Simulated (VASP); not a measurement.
Here is the system:

```yaml
crystal:
  lattice:
    - [0.00000, 3.11337, 3.16078]
    - [3.11337, 0.00000, 3.16078]
    - [3.11337, 3.11337, 0.00000]
  atoms:
    - { symbol: Mg, position: [0.25000, 0.25000, 0.25000] }
    - { symbol: Mg, position: [0.75000, 0.75000, 0.75000] }
    - { symbol: Si, position: [0.00000, 0.00000, 0.00000] }
```

All values below come from PBEsol GGA, VASP's PBE PAW potentials (set 64) (plane waves; VASP 6.6.1). Numerical set-up: 480 eV cut-off, 6×6×6 Γ-centred mesh, Gaussian smearing of 0.050 eV, potentials Mg Si.

Question: Give the stress tensor in GPa (positive for a compressed cell).

Answer: 
```
2.36  0.00  0.00
0.00  2.36  0.00
0.00  0.00  0.94
```
The pressure is its mean diagonal, 1.89 GPa.

The compound is Mg2Si in the antifluorite structure. This cell was strained or had an atom moved on purpose.
